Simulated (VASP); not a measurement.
Input of a VASP 6.6.1 run:

Contents of INCAR:

```
SYSTEM = ErO
PREC = Accurate
ENCUT = 520
EDIFF = 1E-7
ISMEAR = 0
SIGMA = 0.05
LREAL = .FALSE.
LASPH = .TRUE.
NELM = 100
ALGO = Normal
ISIF = 2
LWAVE = .FALSE.
LCHARG = .TRUE.
ISPIN = 2
MAGMOM = 0 0
LORBIT = 11
LMAXMIX = 6
LDAU = .TRUE.
LDAUTYPE = 2
LDAUL = 3 -1
LDAUU = 2 0
LDAUJ = 0 0
LDAUPRINT = 1
GGA = PS
LELF = .TRUE.
LVHAR = .TRUE.
NBANDS = 25
```

Contents of KPOINTS:

```
regular mesh
0
G
  7 7 7
  0 0 0
```

File POSCAR:

```
ErO
1.0
    2.7442915000      0.0000000000      0.0000000000
    0.0000000000      2.7442915000      0.0000000000
    0.0000000000      0.0000000000      2.7442915000
Er O
1 1
Direct
    0.0000000000      0.0000000000      0.0000000000
    0.5000000000      0.5000000000      0.5000000000
```

Potentials or basis: VASP PAW PBE potentials, release 64 (Er, O).

Launch:

```console
$ cat potpaw_PBE.64/Er/POTCAR potpaw_PBE.64/O/POTCAR > POTCAR
$ mpirun -np 1 vasp_std > vasp.out
```

Predict the pressure.

38.4 GPa.

What does it give for the band gap on the k mesh?

None (metal or under the smearing width).

Eigenvalues of the final occupation matrices:
```tsv
site	spin	trace	eigenvalues
site 1 f	1	5.61	0.03 0.88 0.88 0.88 0.98 0.98 0.98
site 1 f	2	6.03	0.69 0.69 0.69 0.98 0.98 0.98 1.00
```

Caveat: the magnetic or orbital state may not be the lowest; the pressure on the cell as given is tens of GPa; the PAW data sets were made with another functional, which shifts forces and pressure a little; spin-orbit coupling is left out, which moves the levels of the heavy elements.

Timing: the PBEsol+U single point behind this (2 atoms in its input) took 40 s of wall time on one MPI rank of Intel Xeon 6975P-C (Granite Rapids). The host was shared with other jobs.
